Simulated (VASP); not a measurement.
# Mg₆CoSi: molecular dynamics with a thermostat

Mg₆CoSi, Amm2 (no. 38), 8 atoms in the cell. PBE, molecular dynamics; PAW potentials Co, Si, Mg (PBE set).

Ensemble: Nose-Hoover; Target temperature (K): 1000.

## Input

INCAR:
```
SYSTEM = Mg6CoSi
  ALGO = Fast
  EDIFF = 1E-6
  ENCUT = 270
  GGA = PE
  IBRION = 0
  ISIF = 2
  ISMEAR = -1
  ISPIN = 2
  ISYM = 0
  KPAR = 2
  LASPH = .TRUE.
  LCHARG = .FALSE.
  LREAL = Auto
  LWAVE = .FALSE.
  MAGMOM = 2 0 0 0 0 0 0 0
  MDALGO = 2
  NELM = 60
  NELMIN = 4
  NSW = 60
  POTIM = 2.0
  PREC = Normal
  RANDOM_SEED = 587988 0 0
  SIGMA = 0.05
  SMASS = 0
  TEBEG = 1000
```

KPOINTS:
```
k-points
0
Gamma
  3 2 2
```

POSCAR:
```
Mg6CoSi
1.0
    4.5899820000      0.0000000000      0.0000000000
    0.0000000000      3.1001105000      5.2489095000
    0.0000000000     -3.1001105000      5.2489095000
Co Si Mg
1 1 6
Direct
    0.0000000000      0.8103980000      0.8103980000
    0.5000000000      0.6850920000      0.6850920000
    0.5000000000      0.1652720000      0.1652720000
    0.5000000000      0.6735730000      0.1403210000
    0.5000000000      0.1403210000      0.6735730000
    0.0000000000      0.3370910000      0.3370910000
    0.0000000000      0.8317730000      0.3564790000
    0.0000000000      0.3564790000      0.8317730000
```

Commands:
```
cat potpaw_PBE.64/Co/POTCAR potpaw_PBE.64/Si/POTCAR potpaw_PBE.64/Mg/POTCAR > POTCAR
mpirun -np 2 vasp_std > vasp.out
```

## Result

- Mean temperature (K): 965
- Spread of the conserved energy (meV/atom): 1.18
- Rise of the mean potential energy above the start (meV/atom): 98.2
- Electronic steps per ionic step after the first: 7.5

Course of the run:

| Time (fs) | Temperature (K) | Potential energy less the first (meV/atom) | Conserved energy less the first (meV/atom) |
|---|---|---|---|
| 2 | 1000 | 0.0 | 0.00 |
| 12 | 779 | 26.1 | -0.09 |
| 20 | 476 | 67.1 | -0.05 |
| 30 | 397 | 94.2 | 0.09 |
| 38 | 864 | 80.5 | 0.36 |
| 48 | 2115 | 57.4 | -0.31 |
| 56 | 2263 | 81.5 | -0.63 |
| 66 | 1077 | 141.9 | -0.11 |
| 74 | 548 | 164.9 | -0.35 |
| 84 | 559 | 146.7 | -0.52 |
| 92 | 771 | 119.8 | -0.57 |
| 102 | 920 | 109.9 | -0.57 |
| 110 | 886 | 124.1 | -0.53 |
| 120 | 861 | 145.2 | -0.50 |

1.7 % of the electronic loops ended unconverged.

REPORT:
```
MDALGO =   2
               SCALING =       0
                 CNEXP =     9.000   14.000
           RANDOM_SEED =            587988                0                0

   original number of atomic DOF:         21
   number of independent constraints:      0
   number of active DOF:                  21

========================================
         MD step No.       1
========================================

  Atomic velocities initialized by STEP_tb

  >Energies
                    E_tot             E_pot             E_kin               EPS                ES
   e_b>   -0.19727292E+02   -0.20632470E+02    0.90517760E+00    0.00000000E+00    0.00000000E+00

  >Temperature
               T_sim     T_inst
   tmprt>   1000.000   1000.389

  >Thermostat:
           s(n+1) sdot(n+1)      s(n)   sdot(n)        Qs
   s_b>   0.00000   0.00001   0.00000   0.00000   0.26871

           RANDOM_SEED =            587988               48                0

[... steps left out ...]

========================================
         MD step No.      60
========================================

  >Energies
                    E_tot             E_pot             E_kin               EPS                ES
   e_b>   -0.19731312E+02   -0.19470625E+02    0.77915875E+00    0.39432662E-01   -0.10792785E+01

  >Temperature
               T_sim     T_inst
   tmprt>   1000.000    861.115

  >Thermostat:
           s(n+1) sdot(n+1)      s(n)   sdot(n)        Qs
   s_b>  -0.62039  -0.02479  -0.59640  -0.02319   0.26871

           RANDOM_SEED =            587988               48                0
```

OSZICAR:
```
N       E                     dE             d eps       ncg     rms          rms(c)
DAV:   1     0.429235628693E+02    0.42924E+02   -0.57570E+03   576   0.646E+02
DAV:   2    -0.182877429112E+02   -0.61211E+02   -0.58852E+02   592   0.143E+02
DAV:   3    -0.220323213139E+02   -0.37446E+01   -0.36227E+01   790   0.323E+01
DAV:   4    -0.220994793401E+02   -0.67158E-01   -0.66913E-01   716   0.469E+00
DAV:   5    -0.221006204176E+02   -0.11411E-02   -0.11402E-02   784   0.685E-01    0.136E+01
RMM:   6    -0.373854400229E+02   -0.15285E+02   -0.10154E+02   608   0.854E+01    0.406E+01
RMM:   7    -0.230334686420E+02    0.14352E+02   -0.27178E+01   576   0.534E+01    0.144E+01
RMM:   8    -0.206316170659E+02    0.24019E+01   -0.46243E+00   576   0.156E+01    0.428E+00
RMM:   9    -0.207108469202E+02   -0.79230E-01   -0.32317E+00   580   0.530E+00    0.398E+00
RMM:  10    -0.206304807432E+02    0.80366E-01   -0.25130E-01   579   0.283E+00    0.480E-01
RMM:  11    -0.206312529369E+02   -0.77219E-03   -0.55332E-02   614   0.118E+00    0.317E-01
RMM:  12    -0.206323233417E+02   -0.10704E-02   -0.96720E-03   608   0.537E-01    0.156E-01
[... left out ...]
     59 T=   853. E= -.19731235E+02 F= -.19497697E+02 E0= -.19483014E+02  EK= 0.77169E+00 SP= -.10E+01 SK= 0.34E-01 mag=     -0.598
[... last step whole ...]
       N       E                     dE             d eps       ncg     rms          rms(c)
DAV:   1    -0.194706090844E+02    0.27087E-01   -0.63484E-03  1000   0.484E-01    0.899E-03
RMM:   2    -0.194706340388E+02   -0.24954E-04   -0.81382E-05   580   0.681E-02    0.443E-02
RMM:   3    -0.194706231303E+02    0.10909E-04   -0.22528E-05   557   0.476E-02    0.509E-03
RMM:   4    -0.194706245649E+02   -0.14346E-05   -0.46896E-06   485   0.118E-02    0.397E-03
RMM:   5    -0.194706248338E+02   -0.26886E-06   -0.84948E-07   336   0.607E-03
     60 T=   861. E= -.19731312E+02 F= -.19470625E+02 E0= -.19456035E+02  EK= 0.77916E+00 SP= -.11E+01 SK= 0.39E-01 mag=     -0.588
```

Limits: 120 fs of 8 atoms are too short for converged averages; the cell is only 4.6 Å across, so each atom moves in step with near copies of itself.

VASP 6.6.1 took 324 s on 2 cores (Intel Xeon 6975P-C (Granite Rapids)), a shared host.
